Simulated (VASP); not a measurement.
All values below come from PBEsol GGA, VASP's PBE PAW potentials (set 64) (plane waves; VASP 6.6.1).

Input for VASP

KPOINTS:
```
kpoints
0
Gamma
 6 6 6
```

**INCAR**
```
SYSTEM = Al2HgS4
PREC = Accurate; ENCUT = 300; LREAL = .FALSE.
LASPH = .TRUE.
EDIFF = 1E-6; NELM = 100; ALGO = Normal
LMAXMIX = 6
ISMEAR = -1; SIGMA = 0.01
GGA = PS
ISIF = 2
LWAVE = .FALSE.; LCHARG = .FALSE.
```

POSCAR:
```
Al2HgS4
1
   -2.8294550000     2.8294550000     5.1993230000
    2.8294550000    -2.8294550000     5.1993230000
    2.8294550000     2.8294550000    -5.1993230000
Al Hg S
2 1 4
Direct
  0.2448460000   0.7510370000   0.4974970000
  0.4921390000   0.4921740000  -0.0093080000
  0.0066030000  -0.0064630000   0.0000310000
  0.1475860000   0.5907370000   0.0112450000
  0.3915720000   0.4239850000   0.5438790000
  0.5933170000   0.1385570000   0.9956340000
  0.8739370000   0.8599730000   0.4610220000
```

POTCAR, in this order: Al Hg S (PBE.64 set). Program: vasp_std.

Output of the run:

**OSZICAR**
```
       N       E                     dE             d eps       ncg     rms          rms(c)
DAV:   1     0.178786531273E+03    0.17879E+03   -0.13575E+04  5616   0.924E+02
DAV:   2    -0.205136202919E+02   -0.19930E+03   -0.19606E+03  7031   0.228E+02
DAV:   3    -0.334271754619E+02   -0.12914E+02   -0.12880E+02  6983   0.629E+01
DAV:   4    -0.336333480873E+02   -0.20617E+00   -0.20592E+00  7231   0.858E+00
DAV:   5    -0.336380981452E+02   -0.47501E-02   -0.47481E-02  7179   0.125E+00    0.128E+01
DAV:   6    -0.319683611032E+02    0.16697E+01   -0.36479E+00  8164   0.257E+01    0.103E+01
DAV:   7    -0.319297549017E+02    0.38606E-01   -0.22516E+00  6912   0.849E+00    0.541E+00
DAV:   8    -0.319134494794E+02    0.16305E-01   -0.38183E-01  6664   0.617E+00    0.123E+00
DAV:   9    -0.319058449105E+02    0.76046E-02   -0.50770E-02  7052   0.284E+00    0.396E-01
DAV:  10    -0.319065023458E+02   -0.65744E-03   -0.71956E-03  6248   0.501E-01    0.226E-01
DAV:  11    -0.319061967255E+02    0.30562E-03   -0.12072E-03  7375   0.362E-01    0.112E-01
DAV:  12    -0.319062207520E+02   -0.24027E-04   -0.42573E-04  6843   0.163E-01    0.349E-02
DAV:  13    -0.319062445380E+02   -0.23786E-04   -0.56451E-05  7071   0.472E-02    0.222E-02
DAV:  14    -0.319062439481E+02    0.58987E-06   -0.42370E-06  6075   0.171E-02
   1 F= -.31906244E+02 E0= -.31906244E+02  d E =-.427127E-11
```

### OUTCAR
```
------------------------ aborting loop because EDIFF is reached ----------------------------------------
  FORCE on cell =-STRESS in cart. coord.  units (eV):
  Direction    XX          YY          ZZ          XY          YZ          ZX
  --------------------------------------------------------------------------------------
  Total       -3.5664546     -3.1627876     -3.3508471     -1.4446022     -0.5283660     -0.4971063
  in kB      -34.3190229    -30.4346447    -32.2442901    -13.9010141     -5.0843219     -4.7835183
  external PRESSURE =     -32.3326526 kB  Pullay stress =       0.0000000 kB
  volume of cell :      166.50
      direct lattice vectors                 reciprocal lattice vectors
    -2.829455000  2.829455000  5.199323000     0.000000000  0.176712476  0.096166366
     2.829455000 -2.829455000  5.199323000     0.176712476  0.000000000  0.096166366
     2.829455000  2.829455000 -5.199323000     0.176712476  0.176712476  0.000000000
  FREE ENERGIE OF THE ION-ELECTRON SYSTEM (eV)
  ---------------------------------------------------
  free  energy   TOTEN  =       -31.9062439481 eV

  energy  without entropy=      -31.9062439481  energy(sigma->0) =      -31.90624395
```
(Selected blocks of OUTCAR.)

The structure comes from a computed database's Al2HgS4 entry; how it stands against other phases isn't given here. The cell was not relaxed at this level, atoms are displaced from their ideal sites.
